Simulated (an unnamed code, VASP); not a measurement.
# SnS2: VASP beside the unnamed code, part 2 of 3

One calculation is typed for both programs; each brings its own data sets. How far apart do they land? The cell is taken from a series of runs on this material, whose earlier steps may have relaxed, scaled, displaced or heated it; both programs get it as it stands.

VASP 6.6.1 and the unnamed code.

So far: Set-up; VASP: zone-centre phonons, PBE, pair 1.

**3. The unnamed code: zone-centre phonons, PBE, pair 1**

Level of this step: the unnamed code beside VASP: Kohn-Sham DFT, plane waves, PBE (unnamed code).

The unnamed code runs on its PAW soft_1 files.

The same cell, functional and mesh now go to the unnamed code, which takes its cutoff from its data sets.

The input, input.yaml:

```yaml
crystal:
  lattice:
    - [3.7954177182, 0.0, 0.0]
    - [-1.8977088591, 3.1304077733, 0.0]
    - [0.0, 0.0, 30.0]
  atoms:
    - { symbol: Sn, position: [0.3329823152, 0.6659646305, 0.3333333333] }
    - { symbol: S, position: [0.6668421757, 0.3336843515, 0.3869894012] }
    - { symbol: S, position: [0.6668421757, 0.3336843515, 0.2796772654] }
  periodic: [true, true, false]
kpoints:
  mp_grid: { grid: [9, 9, 1] }
hamiltonian:
  xc: pbe
  pseudopotentials: { kind: paw, paw: { folder: soft_1 } }
scf:
  occupations: { method: fixed }
output:
  eigenvalues: true
phonons:
  method: dfpt
```

On the command line:

```bash
> dft run input.yaml --threads 4 --pin off --max-ram 16384MiB --backend cpu --events-out ev --progress --plain --runs-dir out
```

Numbers of over 12 decimals in the logs are rounded to 6 here.

Log:

```text
zone centre: on kpoints.mp_grid the ground state, and the responses unless they are solved on pairs of k-points, stand on 25 of the mesh's 81 k-points, reduced under 2 symmetry operations, with k and −k counted as one. Each operation leaves every solved displacement unchanged or reverses it
Engine: dft, aarch64-unknown-linux-gnu
Pseudopotentials: kind: paw
Pseudopotential: Sn, paw, valence charge 14, recommended cutoff 420 eV (normal), soft_1/Sn.paw
Pseudopotential: S, paw, valence charge 6, recommended cutoff 420 eV (normal), soft_1/S.paw
Functional definition: PBE
  parameter kappa = 0.804
  parameter beta = 0.066725
  exchange = pbe_x(kappa = kappa, mu = beta*pi^2/3)
  correlation = pbe_c(beta = beta)
Crystal: 3 atoms, lattice volume = 356.436 Å³
Basis set: ecut = 420 eV, 6953 PW (Γ), exchange–correlation on 54×54×432 points (8 copies of the dense FFT grid, shifted against one another)
Bands: 17, of which v1, the nominal top of the filled ones, is band 13 counted from 1 (12 counted from 0)
Symmetry: 4 space group operations
k-points: 25 of 81 (irreducible under 2 space group operations, time reversal used)
Non-local potential: Sn, projectors of the file, l = 0: 2, l = 1: 2, l = 2: 2, l = 3: 1
Non-local potential: S, projectors of the file, l = 0: 2, l = 1: 2, l = 2: 1
PAW form: soft (Blöchl's): semilocal exchange-correlation on the pseudo side does not see the compensation charge
PAW one-centre angular grid: Sn, 590 points (default); XC on 64 Gauss nodes
PAW one-centre angular grid: S, 110 points (default); XC on 64 Gauss nodes
Initial density: superposition of atomic densities (neutral atoms: chi_scale 0, normalization atom)
Initial wavefunctions: pseudopotential atomic-orbital guess
Functional: x = pbe(κ = 0.804, μ = 0.219515), c = pbe(β = 0.066725)
SCF iter   1: F=—  HF=-7829.295536 eV  |F-HF|=—  |Δ(HF+E_count)|=         —  Δρ=1.81e-2  dr2=2.37e0  ethr=3.10e-3  ⟨swp⟩=7.5  Hψ=2545  notcnv=0  defer=48
preconditioner: auto → none  [insulator: Δε(μ)=1.126 eV  Ē_g=14.898 eV  n_scr=16 (ndim 8)  ℏωp=10.0 eV  f_vac=0.759  ε∞_Penn≈1.5]
SCF iter   2: F=—  HF=-7828.842935 eV  |F-HF|=—  |Δ(HF+E_count)|=   4.53e-1  Δρ=1.01e-2  dr2=8.97e-1  ethr=3.10e-3  ⟨swp⟩=5.1  Hψ=1555  notcnv=0  defer=46
SCF iter   3: F=—  HF=-7828.632957 eV  |F-HF|=—  |Δ(HF+E_count)|=   2.10e-1  Δρ=4.63e-3  dr2=6.89e-2  ethr=3.10e-3  ⟨swp⟩=3.8  Hψ=891  notcnv=0  defer=49
SCF iter   4: F=—  HF=-7828.630252 eV  |F-HF|=—  |Δ(HF+E_count)|=   2.70e-3  Δρ=1.64e-3  dr2=6.66e-3  ethr=2.65e-4  ⟨swp⟩=3.8  Hψ=966  notcnv=0  defer=50
SCF iter   5: F=—  HF=-7828.630078 eV  |F-HF|=—  |Δ(HF+E_count)|=   1.74e-4  Δρ=3.27e-4  dr2=2.90e-4  ethr=2.56e-5  ⟨swp⟩=4.4  Hψ=955  notcnv=0  defer=50
SCF iter   6: F=—  HF=-7828.630112 eV  |F-HF|=—  |Δ(HF+E_count)|=   3.36e-5  Δρ=5.74e-5  dr2=7.23e-6  ethr=1.12e-6  ⟨swp⟩=2.8  Hψ=892  notcnv=0  defer=50
SCF iter   7: F=—  HF=-7828.630116 eV  |F-HF|=—  |Δ(HF+E_count)|=   4.16e-6  Δρ=1.33e-5  dr2=3.90e-7  ethr=2.78e-8  ⟨swp⟩=3.3  Hψ=982  notcnv=0  defer=50
SCF iter   8: F=—  HF=-7828.630164 eV  |F-HF|=—  |Δ(HF+E_count)|=   4.76e-5  Δρ=1.76e-6  dr2=2.25e-8  ethr=1.50e-9  ⟨swp⟩=3.9  Hψ=975  notcnv=0  defer=50
SCF iter   9: F=—  HF=-7828.630164 eV  |F-HF|=—  |Δ(HF+E_count)|=   5.93e-9  Δρ=4.03e-7  dr2=9.95e-10  ethr=8.66e-11  ⟨swp⟩=3.5  Hψ=943  notcnv=0  defer=50
SCF iter  10: F=-7828.630164 eV  HF=-7828.630164 eV  |F-HF|=7.28e-12  |Δ(HF+E_count)|=  1.39e-10  Δρ=1.02e-7  dr2=2.72e-11  ethr=1.00e-12  ⟨swp⟩=21.9  Hψ=5447  notcnv=0
SCF 1 converged in 10 iterations: F = -7828.630164 eV  dr2 = 2.72e-11
  greatest PAW one-centre occupation: 0.993 electrons in one spin orbital (limit 2), on the Sn atom at site 0 (counted from 0), in its partial waves of l = 2
DFPT response loops at Γ: preconditioner auto → none (the input reference at scf.mixing.eps_inf says where Resta's filter doesn't serve); β = 0.50; Broyden in place of MSR1
SCF converged after 10 iterations
Free energy (F): -7828.630164 eV
Harris-Foulkes:  -7828.630164 eV  (|F-HF|=7.28e-12)
Internal energy: -7828.630164 eV  (E = F + TS)
E sigma→0 (E₀):  -7828.630164 eV
Fermi energy:    -6.501448 eV
--- Per-component energies (eV) ---
  E_band       = -461.938340
  E_kinetic    = 375.301686
  E_local      = -32779.715040  (includes V_loc(G=0)·N_el)
  E_nonlocal   = 213.943442
  E_hartree    = 16157.914011
  E_xc         = -300.501708
  E_vxc        = -241.555592  (∫ρ·V_xc dr)
  E_paw        = -5588.469893  (= ΣΔE_a)
  E_vpaw       = -345.741105  (= ΣTr[D̂ρ^β])
  E_aug_tail   = 0.000296  (compensation charges beyond the density's cutoff)
  E_ewald      = 14092.897043
  E_smearing   = -0.000000  (= −TS)
  E_closure    = 0.000000  (closes the sum)
  Σ components = -7828.630164   (vs F -7828.630164, Δ=0.00e0)
--- Band table (eV; the first three rows and the last of 25) ---
  k-point 0: bands = [... 9 lower, -7.4939, -7.2936, -6.6857, -6.5014, -5.7354, -2.2717, -1.9884, -1.4590]
  k-point 1: bands = [... 9 lower, -7.7292, -7.6948, -7.0022, -6.7738, -5.1793, -2.0502, -1.7357, -1.7233]
  k-point 2: bands = [... 9 lower, -8.4146, -8.2330, -7.1763, -6.9817, -5.0437, -2.7342, -1.3043, -1.1940]
  k-point 24: bands = [... 9 lower, -9.6323, -9.5115, -7.7731, -6.7897, -4.7796, -2.8323, -0.8816, -0.2751]
--- Phonons (Γ-DFPT): 6 representative perturbations + reference, on 25 of 81 k-points (Σ response iterations 25) ---
  k mesh reduced under 2 symmetry operations, with k and −k counted as one. Each operation leaves every solved displacement unchanged or reverses it
  ASR residual: 6.274e-5 → 0.000e0 eV/Å²; symmetrization residual: 6.527e-6 eV/Å²
  ASR residual per site (eV/Å²): 6.27e-5 4.36e-5 4.36e-5
  Γ frequencies (cm⁻¹): -147.63 -123.71 0.00 0.00 0.00 160.26 179.05 315.27 344.10
  non-analytic LO–TO correction: not included (Born effective charges unavailable; polar crystals: no LO–TO splitting at Γ)
```

It took 37 s on 4 threads of Arm Neoverse V1, shared host; peak memory 1 GiB.

The column dr2 measures how far the density is from self-consistency, as an energy; F and HF (Harris–Foulkes) agree once it is small.

**4. Side by side**

Known differences besides the potentials themselves: fixed occupations in the unnamed code, narrow Gaussian smearing in VASP; the unnamed code cuts the interaction across the vacuum, VASP repeats the sheet without a dipole correction; the cutoff is 420 eV in the unnamed code and 500 eV in VASP. Total energies have different zeros and are not compared.

Compared:

| quantity | unnamed code | VASP | difference |
| --- | --- | --- | --- |
| optical mode 1 (imaginary, printed as negative) (cm⁻¹) | -147.6 | -149.7 | +2.1 |
| optical mode 2 (imaginary, printed as negative) (cm⁻¹) | -123.7 | -125.4 | +1.7 |
| optical mode 3 (cm⁻¹) | 160.3 | 159.4 | +0.52 % |
| optical mode 4 (cm⁻¹) | 179.1 | 178.2 | +0.48 % |
| optical mode 5 (cm⁻¹) | 315.3 | 315.1 | +0.04 % |
| optical mode 6 (cm⁻¹) | 344.1 | 343.8 | +0.10 % |

Modes are paired by rising frequency, not by their patterns, so a pair may set unlike modes beside each other; they are those without the splitting of longitudinal modes. Where the cell holds vacuum, a pressure given here is an average over it and none of the material.

**5. The unnamed code: zone-centre phonons, PBE, pair 2**

Second derivatives magnify differences that forces hide, and they need a tight electronic threshold.

The cell is taken from a series of runs on this material, whose earlier steps may have relaxed, scaled, displaced or heated it; both programs get it as it stands.

input.yaml, the sections that differ from step 3:

```yaml
crystal:
  lattice:
    - [3.6146835412, 0.0, 0.0]
    - [-1.8073417706, 3.2869281618, 0.0]
    - [0.0, 0.0, 30.0]
  atoms:
    - { symbol: Sn, position: [0.3331175148, 0.6662350295, 0.3333333333] }
    - { symbol: S, position: [0.666774576, 0.3335491519, 0.3869919511] }
    - { symbol: S, position: [0.666774576, 0.3335491519, 0.2796747155] }
  periodic: [true, true, false]
# kpoints, hamiltonian, scf, output, phonons: as in step 3
```

Log:

```text
[...]
Crystal: 3 atoms, lattice volume = 356.436 Å³
Basis set: ecut = 420 eV, 6953 PW (Γ), exchange–correlation on 54×54×432 points (8 copies of the dense FFT grid, shifted against one another)
Bands: 17, of which v1, the nominal top of the filled ones, is band 13 counted from 1 (12 counted from 0)
Symmetry: 4 space group operations
k-points: 25 of 81 (irreducible under 2 space group operations, time reversal used)
[...]
k-point 2: bands = [... 9 lower, -8.5479, -7.8305, -7.2077, -6.6864, -4.7901, -2.8549, -1.0327, -0.8648]
  k-point 24: bands = [... 9 lower, -9.6443, -9.5351, -7.7054, -6.7454, -4.9754, -2.9203, -1.4980, -0.6866]
[...]
ASR residual: 7.872e-5 → 0.000e0 eV/Å²; symmetrization residual: 6.816e-6 eV/Å²
  ASR residual per site (eV/Å²): 7.87e-5 7.23e-5 7.23e-5
  Γ frequencies (cm⁻¹): -147.43 -123.62 0.00 0.00 0.00 160.06 179.39 315.36 344.10
[...]
[key lines of the parts left out:]
SCF converged after 10 iterations
Free energy (F): -7828.628715 eV
Fermi energy:    -6.483830 eV
```

Wall time 36 s (4 threads of Arm Neoverse V1, shared host); peak memory 1 GiB.

**6. VASP: zone-centre phonons, PBE, pair 2**

The same cell, functional and mesh now go to VASP, with its own data sets.

The input, INCAR:

```
SYSTEM = SnS2
PREC = Accurate
ENCUT = 500
EDIFF = 1E-08
NELM = 120
ISMEAR = 0
SIGMA = 0.01
LREAL = .FALSE.
ALGO = Normal
GGA = PE
NBANDS = 19
LORBIT = 11
LWAVE = .FALSE.
LCHARG = .FALSE.
ISIF = 2
IBRION = 8
LASPH = .TRUE.
GGA_COMPAT = .FALSE.
EFERMI = MIDGAP
NELMDL = -8
KPAR = 2
```

The input, POSCAR:

```
SnS2
1.0
    3.6146835412      0.0000000000      0.0000000000
   -1.8073417706      3.2869281618      0.0000000000
    0.0000000000      0.0000000000     30.0000000000
Sn S
1 2
Direct
    0.3331175148      0.6662350295      0.3333333333
    0.6667745760      0.3335491519      0.3869919511
    0.6667745760      0.3335491519      0.2796747155
```

The input, KPOINTS:

```
Automatic mesh
0
Gamma
9 9 1
0 0 0
```

Potentials, in the order of the species: Sn_d and S (PBE family, release 64).

On the command line:

```bash
> mpirun -np 2 vasp_std
```

Log:

```text
[... set-up lines as in an earlier step ...]
 entering main loop
       N       E                     dE             d eps       ncg     rms          rms(c)
DAV:   1     0.181116900261E+03    0.18112E+03   -0.10388E+04  1150   0.100E+03
DAV:   2     0.112403157440E+02   -0.16988E+03   -0.16621E+03  1279   0.221E+02
DAV:   3    -0.121440292353E+02   -0.23384E+02   -0.23256E+02  1180   0.916E+01
DAV:   4    -0.129262673173E+02   -0.78224E+00   -0.78092E+00  1353   0.204E+01
[...]
DAV:  26    -0.122829292752E+02   -0.19286E-07    0.48411E-11   981   0.580E-05    0.680E-05
DAV:  27    -0.122829292972E+02   -0.21993E-07    0.13506E-10   922   0.469E-05    0.152E-05
DAV:  28    -0.122829293030E+02   -0.57935E-08    0.26381E-10   816   0.299E-05
   1 F= -.12282929E+02 E0= -.12282929E+02  d E =0.000000E+00
 Linear response reoptimize wavefunctions to high precision
DAV:   1    -0.122829293092E+02   -0.62423E-08    0.27990E-10   967   0.242E-05
DAV:   2    -0.122829293092E+02   -0.40018E-10    0.29081E-10   704   0.102E-05
 Linear response DOF=           6
 Linear response progress:
[...]
RMM:  12    -0.101899694105E+00   -0.31363E-07    0.45595E-07  2067   0.310E-05    0.520E-06
RMM:  13    -0.101899725152E+00   -0.31047E-07    0.37653E-08  2067   0.143E-05    0.260E-06
RMM:  14    -0.101899726768E+00   -0.16164E-08    0.23720E-08  1855   0.174E-05    0.266E-06
 first order change of Fermi-energy  -0.89728E-01
 force on displaced ion       2 direction 2 :   0.000   0.328   0.354
 Linear response progress:
  Degree of freedom:   6/  6
       N       E                     dE             d eps       ncg     rms          rms(c)
RMM:   1    -0.142196442556E+00   -0.14220E+00    0.35840E-03  2140   0.185E+00
RMM:   2    -0.139307369495E+00    0.28891E-02   -0.48065E-03  1812   0.375E-01    0.171E-01
RMM:   3    -0.139081652486E+00    0.22572E-03   -0.48231E-04  1884   0.122E-01    0.784E-02
RMM:   4    -0.139042201301E+00    0.39451E-04   -0.14520E-04  1901   0.625E-02    0.436E-02
[...]
RMM:  15    -0.139070742166E+00   -0.67489E-07   -0.13825E-07  1962   0.692E-05    0.827E-06
RMM:  16    -0.139070794834E+00   -0.52668E-07    0.14347E-07  1906   0.518E-05    0.499E-06
RMM:  17    -0.139070791629E+00    0.32048E-08   -0.85689E-08  1916   0.285E-05    0.398E-06
 first order change of Fermi-energy   0.32432E+00
 force on displaced ion       2 direction 3 :   0.000   0.347 -10.762
 Linear response finished
```

OUTCAR, selected parts (step 6):

```text
  Total       -0.6665797     -2.9188038     -0.0511268      0.0000000      0.0000000      0.0000000
  in kB       -2.9962697    -13.1199969     -0.2298146      0.0000000      0.0000000      0.0000000
  external PRESSURE =      -5.4486937 kB  Pullay stress =       0.0000000 kB

 POSITION                                       TOTAL-FORCE (eV/Angst)
 -----------------------------------------------------------------------------------
      0.00000      2.18987     10.00000        -0.000000     -0.002137      0.000000
      1.80734      1.09635     11.60976         0.000000      0.001068     -0.007856
      1.80734      1.09635      8.39024         0.000000      0.001068      0.007856
 -----------------------------------------------------------------------------------
    total drift:                               -0.000001      0.000515      0.000020

[... 1 part as in an earlier step ...]

[... 1 further part left out ...]
```

**7. Differences**

Compared:

| quantity | unnamed code | VASP | difference |
| --- | --- | --- | --- |
| optical mode 1 (imaginary, printed as negative) (cm⁻¹) | -147.4 | -149.0 | +1.6 |
| optical mode 2 (imaginary, printed as negative) (cm⁻¹) | -123.6 | -125.5 | +1.9 |
| optical mode 3 (cm⁻¹) | 160.1 | 158.9 | +0.71 % |
| optical mode 4 (cm⁻¹) | 179.4 | 178.1 | +0.73 % |
| optical mode 5 (cm⁻¹) | 315.4 | 315.3 | +0.02 % |
| optical mode 6 (cm⁻¹) | 344.1 | 343.8 | +0.10 % |

Modes are paired by rising frequency, not by their patterns, so a pair may set unlike modes beside each other; they are those without the splitting of longitudinal modes. Where the cell holds vacuum, a pressure given here is an average over it and none of the material.

(Continued in part 3 of 3.)

[Lines on the potential files, build, host, timing and source positions are cut from VASP's logs without a mark.]

[Logs are printed without paths, hosts, clocks, repeated set-up lines and the standing remarks that a program may print on its own settings, such as how far it seeks lower states.]

[Hosts, paths, dates, database ids (printed as entryN), source tags and the programs' standing remarks are cut or masked in the printed files.]

[VASP runs that did not converge can be left out without a line of their own.]
